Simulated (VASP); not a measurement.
These are PBE GGA, VASP's PBE PAW potentials (set 64) (plane waves; VASP 6.6.1) values and carry that method's errors.

Input for VASP

File KPOINTS:
```
kpoints
0
G
  1 1 1
```

### INCAR
```
SYSTEM = AlC32Si31
PREC = Normal
ENCUT = 400
EDIFF = 1E-5
NELM = 100
ALGO = Fast
LREAL = Auto
LASPH = .TRUE.
ISMEAR = 0
SIGMA = 0.05
GGA = PE
LWAVE = .FALSE.
LCHARG = .FALSE.
NELMIN = 4
ISYM = 0
NELECT = 257.0
ISPIN = 2
NUPDOWN = 1
MAGMOM = 64*0.0156
LORBIT = 10
IBRION = 2
ISIF = 2
NSW = 60
EDIFFG = -0.03
```

**POSCAR**
```
AlC32Si31
1
    8.7583314355     0.0000000000     0.0000000000
    0.0000000000     8.7583314355    -0.0000000000
   -0.0000000000    -0.0000000000     8.7583314355
Si C Al
31 32 1
Direct
  0.5000000000   0.0000000000   0.0000000000
  0.7500000000   0.2500000000   0.0000000000
  0.7500000000   0.0000000000   0.2500000000
  0.0000000000   0.0000000000   0.0000000000
  0.2500000000   0.2500000000   0.0000000000
  0.5000000000   0.5000000000   0.0000000000
  0.7500000000   0.7500000000   0.0000000000
  0.2500000000   0.0000000000   0.2500000000
  0.4972140000   0.2450620000   0.2548990000
  0.7487510000   0.4986100000   0.2517380000
  0.5000000000   0.0000000000   0.5000000000
  0.7530920000   0.2478430000   0.5054840000
  0.7500000000   0.0000000000   0.7500000000
  0.0000000000   0.5000000000   0.0000000000
  0.2500000000   0.7500000000   0.0000000000
  0.0000000000   0.2500000000   0.2500000000
  0.2464360000   0.5025720000   0.2513470000
  0.5009670000   0.7511950000   0.2477850000
  0.0000000000   0.0000000000   0.5000000000
  0.2545540000   0.2490840000   0.5005970000
  0.7447520000   0.7480670000   0.4992490000
  0.2500000000   0.0000000000   0.7500000000
  0.5021120000   0.2451930000   0.7500710000
  0.7464540000   0.5041320000   0.7494630000
  0.0000000000   0.7500000000   0.2500000000
  0.0000000000   0.5000000000   0.5000000000
  0.2521130000   0.7545600000   0.4980220000
  0.0000000000   0.2500000000   0.7500000000
  0.2551530000   0.4964200000   0.7552300000
  0.5040860000   0.7488860000   0.7549700000
  0.0000000000   0.7500000000   0.7500000000
  0.6250000000   0.1250000000   0.1250000000
  0.8750000000   0.3750000000   0.1250000000
  0.8750000000   0.1250000000   0.3750000000
  0.1250000000   0.1250000000   0.1250000000
  0.3750000000   0.3750000000   0.1250000000
  0.6250000000   0.6250000000   0.1250000000
  0.8750000000   0.8750000000   0.1250000000
  0.3750000000   0.1250000000   0.3750000000
  0.6255350000   0.3803590000   0.3795560000
  0.8750000000   0.6250000000   0.3750000000
  0.6250000000   0.1250000000   0.6250000000
  0.8750000000   0.3750000000   0.6250000000
  0.8750000000   0.1250000000   0.8750000000
  0.1250000000   0.6250000000   0.1250000000
  0.3750000000   0.8750000000   0.1250000000
  0.1250000000   0.3750000000   0.3750000000
  0.3762130000   0.6271890000   0.3754630000
  0.6250000000   0.8750000000   0.3750000000
  0.1250000000   0.1250000000   0.6250000000
  0.3763920000   0.3803710000   0.6268990000
  0.6222710000   0.6203040000   0.6269940000
  0.8750000000   0.8750000000   0.6250000000
  0.3750000000   0.1250000000   0.8750000000
  0.6250000000   0.3750000000   0.8750000000
  0.8750000000   0.6250000000   0.8750000000
  0.1250000000   0.8750000000   0.3750000000
  0.1250000000   0.6250000000   0.6250000000
  0.3750000000   0.8750000000   0.6250000000
  0.1250000000   0.3750000000   0.8750000000
  0.3750000000   0.6250000000   0.8750000000
  0.6250000000   0.8750000000   0.8750000000
  0.1250000000   0.8750000000   0.8750000000
  0.4993910000   0.4968400000   0.5044230000
```

POTCAR, in this order: Si C Al (PBE.64 set). Program: vasp_gam.

Output

OSZICAR:
```
...
RMM:   8    -0.456783786560E+03   -0.26940E-04   -0.42693E-04   670   0.457E-02    0.258E-02
RMM:   9    -0.456783793246E+03   -0.66866E-05   -0.91902E-05   616   0.226E-02
   2 F= -.45678379E+03 E0= -.45678329E+03  d E =-.473911E+00  mag=     1.0000
       N       E                     dE             d eps       ncg     rms          rms(c)
DAV:   1    -0.457449608894E+03   -0.66582E+00   -0.61377E+01   664   0.190E+01    0.213E+00
RMM:   2    -0.457424262825E+03    0.25346E-01   -0.12824E+00   644   0.272E+00    0.105E+00
RMM:   3    -0.457395621312E+03    0.28642E-01   -0.29608E-01   645   0.113E+00    0.567E-01
RMM:   4    -0.457398416726E+03   -0.27954E-02   -0.57498E-02   656   0.484E-01    0.342E-01
RMM:   5    -0.457398962540E+03   -0.54581E-03   -0.90435E-03   651   0.214E-01    0.135E-01
RMM:   6    -0.457399206537E+03   -0.24400E-03   -0.27151E-03   683   0.104E-01    0.585E-02
RMM:   7    -0.457399222996E+03   -0.16460E-04   -0.48913E-04   669   0.448E-02    0.291E-02
RMM:   8    -0.457399226742E+03   -0.37458E-05   -0.12595E-04   648   0.234E-02    0.137E-02
RMM:   9    -0.457399225367E+03    0.13756E-05   -0.23113E-05   410   0.108E-02
   3 F= -.45739923E+03 E0= -.45739696E+03  d E =-.108934E+01  mag=     1.0000
       N       E                     dE             d eps       ncg     rms          rms(c)
DAV:   1    -0.457498809119E+03   -0.99582E-01   -0.19911E+01   664   0.115E+01    0.117E+00
RMM:   2    -0.457501076704E+03   -0.22676E-02   -0.44593E-01   644   0.162E+00    0.608E-01
RMM:   3    -0.457494485529E+03    0.65912E-02   -0.95465E-02   644   0.660E-01    0.272E-01
RMM:   4    -0.457495656684E+03   -0.11712E-02   -0.22056E-02   661   0.294E-01    0.139E-01
RMM:   5    -0.457495718825E+03   -0.62141E-04   -0.29327E-03   655   0.127E-01    0.659E-02
RMM:   6    -0.457495776585E+03   -0.57760E-04   -0.74344E-04   659   0.616E-02    0.333E-02
RMM:   7    -0.457495783352E+03   -0.67679E-05   -0.13896E-04   662   0.265E-02    0.171E-02
RMM:   8    -0.457495786253E+03   -0.29002E-05   -0.59142E-05   544   0.159E-02
   4 F= -.45749579E+03 E0= -.45749565E+03  d E =-.965609E-01  mag=     1.0000
       N       E                     dE             d eps       ncg     rms          rms(c)
DAV:   1    -0.457509693339E+03   -0.13910E-01   -0.13515E+00   712   0.297E+00    0.309E-01
RMM:   2    -0.457509851171E+03   -0.15783E-03   -0.30854E-02   644   0.423E-01    0.158E-01
RMM:   3    -0.457509436553E+03    0.41462E-03   -0.65707E-03   645   0.172E-01    0.746E-02
RMM:   4    -0.457509513629E+03   -0.77076E-04   -0.15470E-03   663   0.769E-02    0.382E-02
RMM:   5    -0.457509517421E+03   -0.37924E-05   -0.19893E-04   650   0.335E-02    0.163E-02
RMM:   6    -0.457509522292E+03   -0.48711E-05   -0.56862E-05   516   0.165E-02
   5 F= -.45750952E+03 E0= -.45750921E+03  d E =-.110297E+00  mag=     1.0000
       N       E                     dE             d eps       ncg     rms          rms(c)
DAV:   1    -0.457531067582E+03   -0.21550E-01   -0.30383E+00   680   0.457E+00    0.436E-01
RMM:   2    -0.457531815266E+03   -0.74768E-03   -0.53729E-02   644   0.573E-01    0.207E-01
RMM:   3    -0.457531017327E+03    0.79794E-03   -0.10468E-02   646   0.231E-01    0.919E-02
RMM:   4    -0.457531097203E+03   -0.79876E-04   -0.25024E-03   652   0.101E-01    0.407E-02
RMM:   5    -0.457531128208E+03   -0.31005E-04   -0.42728E-04   683   0.433E-02    0.223E-02
RMM:   6    -0.457531132484E+03   -0.42762E-05   -0.73969E-05   591   0.191E-02
   6 F= -.45753113E+03 E0= -.45753075E+03  d E =-.216102E-01  mag=     1.0000
       N       E                     dE             d eps       ncg     rms          rms(c)
DAV:   1    -0.457531143907E+03   -0.15699E-04   -0.13641E-03   744   0.969E-02    0.104E-02
RMM:   2    -0.457531144919E+03   -0.10113E-05   -0.29829E-05   447   0.135E-02    0.500E-03
RMM:   3    -0.457531144946E+03   -0.27398E-07   -0.59851E-06   381   0.551E-03    0.261E-03
RMM:   4    -0.457531145002E+03   -0.56236E-07   -0.11760E-06   294   0.238E-03
   7 F= -.45753115E+03 E0= -.45753076E+03  d E =-.216227E-01  mag=     1.0000
       N       E                     dE             d eps       ncg     rms          rms(c)
DAV:   1    -0.457535487367E+03   -0.43424E-02   -0.54864E-01   680   0.196E+00    0.203E-01
RMM:   2    -0.457535783562E+03   -0.29620E-03   -0.11441E-02   644   0.266E-01    0.953E-02
RMM:   3    -0.457535686432E+03    0.97131E-04   -0.22872E-03   650   0.107E-01    0.468E-02
RMM:   4    -0.457535703677E+03   -0.17245E-04   -0.53194E-04   669   0.466E-02    0.212E-02
RMM:   5    -0.457535708701E+03   -0.50244E-05   -0.77561E-05   588   0.197E-02
   8 F= -.45753571E+03 E0= -.45753519E+03  d E =-.456370E-02  mag=     1.0000
       N       E                     dE             d eps       ncg     rms          rms(c)
DAV:   1    -0.457535732738E+03   -0.29061E-04   -0.30073E-03   768   0.145E-01    0.163E-02
RMM:   2    -0.457535735327E+03   -0.25892E-05   -0.71841E-05   633   0.211E-02    0.787E-03
RMM:   3    -0.457535735438E+03   -0.11132E-06   -0.15301E-05   381   0.880E-03    0.467E-03
RMM:   4    -0.457535735600E+03   -0.16180E-06   -0.31962E-06   369   0.374E-03
   9 F= -.45753574E+03 E0= -.45753521E+03  d E =-.459060E-02  mag=     1.0000
       N       E                     dE             d eps       ncg     rms          rms(c)
DAV:   1    -0.457537414442E+03   -0.16790E-02   -0.23052E-01   644   0.128E+00    0.123E-01
RMM:   2    -0.457537481886E+03   -0.67444E-04   -0.38134E-03   644   0.154E-01    0.563E-02
RMM:   3    -0.457537446893E+03    0.34993E-04   -0.86279E-04   652   0.633E-02    0.268E-02
RMM:   4    -0.457537458082E+03   -0.11189E-04   -0.20236E-04   672   0.277E-02    0.135E-02
RMM:   5    -0.457537459737E+03   -0.16548E-05   -0.26055E-05   422   0.117E-02
  10 F= -.45753746E+03 E0= -.45753702E+03  d E =-.172414E-02  mag=     1.0000
       N       E                     dE             d eps       ncg     rms          rms(c)
DAV:   1    -0.457537501428E+03   -0.43346E-04   -0.69961E-03   768   0.223E-01    0.218E-02
RMM:   2    -0.457537503997E+03   -0.25691E-05   -0.12346E-04   644   0.276E-02    0.101E-02
RMM:   3    -0.457537503392E+03    0.60551E-06   -0.29157E-05   418   0.116E-02    0.519E-03
RMM:   4    -0.457537503718E+03   -0.32640E-06   -0.54163E-06   376   0.483E-03
  11 F= -.45753750E+03 E0= -.45753708E+03  d E =-.176812E-02  mag=     1.0000
       N       E                     dE             d eps       ncg     rms          rms(c)
DAV:   1    -0.457538136778E+03   -0.63339E-03   -0.95872E-02   644   0.831E-01    0.762E-02
RMM:   2    -0.457538157227E+03   -0.20450E-04   -0.15138E-03   644   0.967E-02    0.362E-02
RMM:   3    -0.457538146625E+03    0.10602E-04   -0.37787E-04   657   0.404E-02    0.177E-02
RMM:   4    -0.457538151761E+03   -0.51365E-05   -0.83241E-05   589   0.174E-02
  12 F= -.45753815E+03 E0= -.45753773E+03  d E =-.648043E-03  mag=     1.0000
       N       E                     dE             d eps       ncg     rms          rms(c)
DAV:   1    -0.457538157988E+03   -0.11364E-04   -0.85691E-04   759   0.783E-02    0.889E-03
RMM:   2    -0.457538158475E+03   -0.48604E-06   -0.17645E-05   382   0.103E-02    0.491E-03
RMM:   3    -0.457538158494E+03   -0.19296E-07   -0.37814E-06   364   0.425E-03    0.272E-03
RMM:   4    -0.457538158546E+03   -0.52023E-07   -0.78673E-07   226   0.200E-03
  13 F= -.45753816E+03 E0= -.45753774E+03  d E =-.654828E-03  mag=     1.0000
       N       E                     dE             d eps       ncg     rms          rms(c)
DAV:   1    -0.457538473384E+03   -0.31489E-03   -0.64089E-02   644   0.682E-01    0.601E-02
RMM:   2    -0.457538476999E+03   -0.36153E-05   -0.80950E-04   644   0.707E-02    0.269E-02
RMM:   3    -0.457538466903E+03    0.10097E-04   -0.20442E-04   653   0.299E-02    0.118E-02
RMM:   4    -0.457538469844E+03   -0.29413E-05   -0.46205E-05   481   0.132E-02
  14 F= -.45753847E+03 E0= -.45753802E+03  d E =-.311298E-03  mag=     1.0000
```

### OUTCAR
```
------------------------ aborting loop because EDIFF is reached ----------------------------------------
  FORCE on cell =-STRESS in cart. coord.  units (eV):
  Direction    XX          YY          ZZ          XY          YZ          ZX
  --------------------------------------------------------------------------------------
  Total       22.5206174     22.5065864     22.4163032      0.0437977     -0.0048019     -0.0460263
  in kB       53.7064872     53.6730264     53.4577219      0.1044474     -0.0114514     -0.1097621
  external PRESSURE =      53.6124118 kB  Pullay stress =       0.0000000 kB
  volume of cell :      671.84
      direct lattice vectors                 reciprocal lattice vectors
     8.758331436  0.000000000  0.000000000     0.114176999  0.000000000  0.000000000
     0.000000000  8.758331436  0.000000000     0.000000000  0.114176999  0.000000000
     0.000000000  0.000000000  8.758331436     0.000000000  0.000000000  0.114176999
  FREE ENERGIE OF THE ION-ELECTRON SYSTEM (eV)
  ---------------------------------------------------
  free  energy   TOTEN  =      -457.5384698438 eV

  energy  without entropy=     -457.5375651325  energy(sigma->0) =     -457.53801749

 total charge

# of ion       s       p       d       tot
------------------------------------------
    1        0.701   0.985   0.000   1.686
    2        0.700   0.971   0.000   1.670
    3        0.700   0.971   0.000   1.670
    4        0.699   0.971   0.000   1.671
    5        0.700   0.971   0.000   1.670
    6        0.700   0.971   0.000   1.670
    7        0.700   0.971   0.000   1.670
    8        0.700   0.971   0.000   1.670
    9        0.699   0.974   0.000   1.673
   10        0.699   0.974   0.000   1.673
   11        0.700   0.971   0.000   1.670
   12        0.699   0.974   0.000   1.674
   13        0.700   0.970   0.000   1.670
   14        0.701   0.985   0.000   1.686
   15        0.700   0.971   0.000   1.670
   16        0.700   0.971   0.000   1.670
   17        0.699   0.974   0.000   1.673
   18        0.699   0.974   0.000   1.673
   19        0.701   0.985   0.000   1.686
   20        0.699   0.974   0.000   1.673
   21        0.699   0.975   0.000   1.674
   22        0.700   0.971   0.000   1.670
   23        0.699   0.974   0.000   1.673
   24        0.699   0.974   0.000   1.674
   25        0.700   0.971   0.000   1.671
   26        0.700   0.971   0.000   1.670
   27        0.699   0.974   0.000   1.673
   28        0.700   0.971   0.000   1.671
   29        0.699   0.974   0.000   1.673
   30        0.699   0.974   0.000   1.674
   31        0.700   0.970   0.000   1.670
   32        0.834   1.728   0.000   2.561
   33        0.838   1.711   0.000   2.549
   34        0.834   1.728   0.000   2.561
   35        0.833   1.725   0.000   2.558
   36        0.837   1.703   0.000   2.540
   37        0.832   1.719   0.000   2.551
   38        0.838   1.708   0.000   2.546
   39        0.832   1.719   0.000   2.551
   40        0.837   1.748   0.000   2.585
   41        0.832   1.719   0.000   2.552
   42        0.832   1.719   0.000   2.551
   43        0.837   1.703   0.000   2.540
   44        0.833   1.724   0.000   2.557
   45        0.834   1.728   0.000   2.561
   46        0.838   1.711   0.000   2.549
   47        0.832   1.719   0.000   2.551
   48        0.837   1.748   0.000   2.585
   49        0.832   1.719   0.000   2.552
   50        0.834   1.727   0.000   2.561
   51        0.841   1.734   0.000   2.574
   52        0.837   1.748   0.000   2.585
   53        0.838   1.711   0.000   2.549
   54        0.834   1.727   0.000   2.561
   55        0.832   1.719   0.000   2.551
   56        0.834   1.728   0.000   2.561
   57        0.834   1.728   0.000   2.561
   58        0.832   1.719   0.000   2.551
   59        0.837   1.703   0.000   2.540
   60        0.834   1.727   0.000   2.561
   61        0.832   1.719   0.000   2.551
   62        0.834   1.728   0.000   2.561
   63        0.833   1.724   0.000   2.557
   64        0.390   0.473   0.000   0.863
--------------------------------------------------
tot         48.784  85.768   0.000 134.552

 magnetization (x)

# of ion       s       p       d       tot
------------------------------------------
    1        0.000   0.004   0.000   0.004
    2        0.000   0.004   0.000   0.004
    3        0.000   0.004   0.000   0.004
    4        0.000   0.004   0.000   0.004
    5        0.000   0.004   0.000   0.004
    6        0.000   0.004   0.000   0.004
    7        0.000   0.004   0.000   0.004
    8        0.000   0.004   0.000   0.004
    9        0.000   0.003   0.000   0.003
   10        0.000   0.004   0.000   0.004
   11        0.000   0.004   0.000   0.004
   12        0.000   0.003   0.000   0.003
   13        0.000   0.004   0.000   0.004
   14        0.000   0.004   0.000   0.004
   15        0.000   0.004   0.000   0.004
   16        0.000   0.004   0.000   0.004
   17        0.000   0.003   0.000   0.003
...
```
(Selected blocks of OUTCAR.)

**CONTCAR**
```
AlC32Si31
   1.00000000000000
     8.7583314355000006    0.0000000000000000    0.0000000000000000
     0.0000000000000000    8.7583314355000006    0.0000000000000000
     0.0000000000000000    0.0000000000000000    8.7583314355000006
  Si              C               Al
    31    32     1
Direct
     0.5006921400675588    0.0004423389587988    0.9999773432502310
     0.7493288683911087    0.2494278830182782    0.9997000349929765
     0.7493349486832992    0.0004933593836891    0.2512169173953390
     0.0007518741051676    0.0005767832993651    0.9999071094630573
     0.2495492112596765    0.2494286051212265    0.0000292857468112
     0.5007858340517988    0.5005772909425130    0.9999279368507803
     0.7494348379105898    0.7492511841627270    0.0000165677310039
     0.2495696842460925    0.0007212944312348    0.2512524281482473
     0.5025518278137999    0.2494272401410272    0.2511739200490432
     0.7494494030767692    0.4987408044556850    0.2511889601761264
     0.5007858965087090    0.0005020038632438    0.4998612449880466
     0.7495357723512447    0.2494641574853267    0.4980542370579268
     0.7494037095949877    0.0006417940987399    0.7509874584310369
     0.0005521860343963    0.5005788619426211    0.9999877921431662
     0.2495018545659818    0.7492261011690841    0.9997171683635873
     0.0008966655463009    0.2494572884684315    0.2512224561235403
     0.2495007047834439    0.5024973112595136    0.2510476402531227
     0.4989102442723660    0.7493202963904527    0.2510815585029181
     0.0005459307384569    0.0004663842225427    0.4998158416219108
     0.2494670163775187    0.2493715179291412    0.5018409119413009
     0.7493526574191832    0.7492314194645885    0.5016102550124437
     0.2495020617426219    0.0004686139761411    0.7510196979138968
     0.4987452517665253    0.2493970891726407    0.7509840321844753
     0.7494777161602366    0.5024558960114764    0.7509973584737208
     0.0005376517306682    0.7492453096089035    0.2512758320453699
     0.0007005415897946    0.5005664617222151    0.4998547720661228
     0.2496105815721707    0.7494068745364598    0.4979759234805981
     0.0005901719779964    0.2493996612492106    0.7511236360201435
     0.2496008205499278    0.4985464058088813    0.7510669154395727
     0.5025801427052917    0.7493581470821854    0.7510845395171812
     0.0009041720642772    0.7491631579201060    0.7509303773672888
     0.6250331161088315    0.1239559539619050    0.1244777233113001
     0.8760386933374836    0.3749330994395388    0.1245354207761227
     0.8761080507813684    0.1239882297013536    0.3754715260277506
     0.1251372349500407    0.1249600963166248    0.1255660064055206
     0.3750271704943415    0.3749286700561832    0.1257095799364147
     0.6252202916516544    0.6250015519972373    0.1256557267159366
     0.8751160772938074    0.8749872130581695    0.1255821878505214
     0.3751145769558838    0.1251561445276637    0.3755477719094076
     0.6310825565748280    0.3690499296527740    0.3695640566458766
     0.8749680424687816    0.6249591826879988    0.3755193349862874
     0.6252199078424296    0.1251670697873561    0.6254711931031147
     0.8749916345986022    0.3749043229288181    0.6256606786508985
     0.8750944531824186    0.1248890701299012    0.8755746373047417
     0.1239656023646110    0.6250089098044828    0.1244775546855391
     0.3750306963924501    0.8759040161505354    0.1245097897378525
     0.1253250698143361    0.3749709733383415    0.3754363191285680
     0.3691627619744915    0.6310041849638918    0.3694322277069570
     0.6251308609910399    0.8748165487433037    0.3754201703066904
     0.1239794360342646    0.1239488290258858    0.6254884387090289
     0.3688676243216973    0.3687189411188739    0.6316000531782876
     0.6309824533462447    0.6309184516887576    0.6314063662845237
     0.8760061525224936    0.8758024677667918    0.6253770218517094
     0.3750897500295562    0.1239495561991606    0.8764894613228268
     0.6251473193309260    0.3749652450036690    0.8752422554393334
     0.8761102872200273    0.6249612156092750    0.8764836766620004
     0.1240634719088141    0.8760041278870756    0.3755046031958477
     0.1254566561422948    0.6249460179233465    0.6254356740611937
     0.3750697572045256    0.8748406741377294    0.6256402409520518
     0.1240665373033418    0.3749514903615191    0.8765675305680525
     0.3751345487736008    0.6249692121591992    0.8753621687624162
     0.6251164036899022    0.8759500258369243    0.8765349755429028
     0.1250416397244812    0.8749405116484322    0.8754762809374562
     0.5004367850124745    0.5003835290908238    0.5000391945918965
```

At this cut-off the stress carries a Pulay error, which pulls relaxed volumes low. The cell is charged, with a uniform compensating background. The supercell is sampled at Γ alone, which is coarse: total energies, pressure and levels can be off, energies of defects by several tenths of an eV.

The cell is a supercell with a defect, built from SiC (zinc blende): Al_Si, charge -2. Al on a Si site is a single acceptor, full at charge -1. The second extra electron goes into the conduction band and spreads over the whole cell, as the site moments show, which are small everywhere (at most 0.010 μB) and not gathered at the Al, so this is not a localised -2 state of the defect. The energy holds no correction for the charge's periodic images.
